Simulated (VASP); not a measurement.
Calculation: PBE GGA, VASP's PBE PAW potentials (set 64) (plane waves; VASP 6.6.1).

VASP ran on this input.

INCAR:
```
EDIFF  =  1E-6
ISIF  =  2
LCHARG  =  .FALSE.
GGA  =  PE
ALGO  =  Normal   ! blocked Davidson
NELM  =  100   ! most electronic steps
LWAVE  =  .FALSE.
LREAL  =  .FALSE.   ! projection in real space or not
ISMEAR  =  0
LMAXMIX  =  4   ! l cut-off of mixed one-centre charges
SYSTEM  =  PbF2
PREC  =  Accurate
ENCUT  =  400
SIGMA  =  0.01   ! width (eV)
LASPH  =  .TRUE.
```

POSCAR:
```
PbF2
1
    0.0000000000     2.9192010000     2.9192010000
    2.9192010000     0.0000000000     2.9192010000
    2.9192010000     2.9192010000     0.0000000000
Pb F
1 2
Direct
  0.0000000000   0.0000000000   0.0000000000
  0.7500000000   0.7500000000   0.7500000000
  0.2500000000   0.2500000000   0.2500000000
```

**KPOINTS**
```
Automatic mesh
0
Gamma
 3 3 3
0 0 0
```

POTCAR, in this order: Pb_d F (PBE.64 set). Program: vasp_std.

Output of the run:

### OUTCAR
```
 ion  position               nearest neighbor table
   1  0.000  0.000  0.000-   2 2.53   2 2.53   2 2.53   2 2.53   3 2.53   3 2.53   3 2.53   3 2.53
  LATTYP: Found a face centered cubic cell.
 ALAT       =     5.8384020000
 Subroutine PRICEL returns:
 Original cell was already a primitive cell.
 Subroutine GETGRP returns: Found 48 space group operations
The static configuration has the point symmetry O_h .
The dynamic configuration has the point symmetry O_h .
 Subroutine INISYM returns: Found 48 space group operations
 Subroutine IBZKPT returns following result:
 Found      4 irreducible k-points:

 Following reciprocal coordinates:
            Coordinates               Weight
  0.000000  0.000000  0.000000      1.000000
  0.333333  0.000000  0.000000      8.000000
  0.333333  0.333333  0.000000      6.000000
 -0.333333  0.333333  0.000000     12.000000
   k-points           NKPTS =      4   k-points in BZ     NKDIM =      4   number of bands    NBANDS=     18
   number of dos      NEDOS =    301   number of ions     NIONS =      3
   total plane-waves  NPLWV =  21952
   dimension x,y,z NGX =    28 NGY =   28 NGZ =   28
   dimension x,y,z NGXF=    56 NGYF=   56 NGZF=   56
   ions per type =               1   2
   PREC   = accura    normal or accurate (medium, high low for compatibility)
   ISTART =      0    job   : 0-new  1-cont  2-samecut
   ICHARG =      2    charge: 1-file 2-atom 10-const
   ISPIN  =      1    spin polarized calculation?
   LNONCOLLINEAR =      F non collinear calculations
   LSORBIT =      F    spin-orbit coupling
   INIWAV =      1    electr: 0-lowe 1-rand  2-diag
   ENCUT  =  400.0 eV  29.40 Ry    5.42 a.u.   6.73  6.73  6.73*2*pi/ulx,y,z
   NELM   =    100;   NELMIN=  2; NELMDL= -5     # of ELM steps
   EDIFF  = 0.1E-05   stopping-criterion for ELM
   LREAL  =      F    real-space projection
   NLSPLINE    = F    spline interpolate recip. space projectors
   LMAXMIX     =    4 max onsite mixed and CHGCAR
   VOSKOWN=      0    Vosko Wilk Nusair interpolation
   EDIFFG = 0.1E-04   stopping-criterion for IOM
...
```

### OSZICAR
```
       N       E                     dE             d eps       ncg     rms          rms(c)
DAV:   1     0.267617922914E+03    0.26762E+03   -0.13289E+04   144   0.148E+03
DAV:   2     0.477258094740E+01   -0.26285E+03   -0.25442E+03   160   0.411E+02
DAV:   3    -0.155736730246E+02   -0.20346E+02   -0.20169E+02   174   0.133E+02
DAV:   4    -0.160418596163E+02   -0.46819E+00   -0.46797E+00   152   0.219E+01
DAV:   5    -0.160578586823E+02   -0.15999E-01   -0.15993E-01   158   0.407E+00    0.754E+00
DAV:   6    -0.142979579334E+02    0.17599E+01   -0.87908E+00   196   0.256E+01    0.258E+00
DAV:   7    -0.142938814649E+02    0.40765E-02   -0.36413E-01   148   0.404E+00    0.156E+00
DAV:   8    -0.142896855979E+02    0.41959E-02   -0.84627E-02   148   0.374E+00    0.437E-01
DAV:   9    -0.142877068186E+02    0.19788E-02   -0.15070E-02   184   0.108E+00    0.951E-02
DAV:  10    -0.142887795871E+02   -0.10728E-02   -0.11335E-03   146   0.280E-01    0.242E-02
DAV:  11    -0.142887893949E+02   -0.98078E-05   -0.55727E-05   150   0.714E-02    0.746E-03
DAV:  12    -0.142887961880E+02   -0.67930E-05   -0.11054E-05   146   0.291E-02    0.257E-03
DAV:  13    -0.142887962120E+02   -0.24041E-07   -0.91486E-07   114   0.998E-03
   1 F= -.14288796E+02 E0= -.14288796E+02  d E =-.445539E-47
```

File OUTCAR:
```
------------------------ aborting loop because EDIFF is reached ----------------------------------------
  FORCE on cell =-STRESS in cart. coord.  units (eV):
  Direction    XX          YY          ZZ          XY          YZ          ZX
  --------------------------------------------------------------------------------------
  Total       -0.3138511     -0.3138511     -0.3138511      0.0000000     -0.0000000      0.0000000
  in kB      -10.1067670    -10.1067670    -10.1067670      0.0000000     -0.0000000      0.0000000
  external PRESSURE =     -10.1067670 kB  Pullay stress =       0.0000000 kB
  volume of cell :       49.75
      direct lattice vectors                 reciprocal lattice vectors
     0.000000000  2.919201000  2.919201000    -0.171279744  0.171279744  0.171279744
     2.919201000  0.000000000  2.919201000     0.171279744 -0.171279744  0.171279744
     2.919201000  2.919201000  0.000000000     0.171279744  0.171279744 -0.171279744
 POSITION                                       TOTAL-FORCE (eV/Angst)
 -----------------------------------------------------------------------------------
      0.00000      0.00000      0.00000         0.000000     -0.000000     -0.000000
      4.37880      4.37880      4.37880         0.000000      0.000000     -0.000000
      1.45960      1.45960      1.45960        -0.000000     -0.000000      0.000000
 -----------------------------------------------------------------------------------
    total drift:                                0.000000      0.000000      0.000000
  FREE ENERGIE OF THE ION-ELECTRON SYSTEM (eV)
  ---------------------------------------------------
  free  energy   TOTEN  =       -14.2887962120 eV

  energy  without entropy=      -14.2887962120  energy(sigma->0) =      -14.28879621
```
(Selected blocks of OUTCAR.)

At this cut-off the stress carries a Pulay error, which pulls relaxed volumes low.

The structure is cubic fluorite-type PbF2 from a computed database's entry, with the cell rescaled, so its lattice constant and stress aren't those of equilibrium; how it stands against other phases isn't given here. The cell was not relaxed at this level. The k-mesh is coarse (spacing up to 0.62 per Å, 2π included), so the numbers may not be converged in it. The run is one of a series of settings (KPOINTS 3×3×3 Γ-centred mesh against the base run), some of them coarse on purpose.
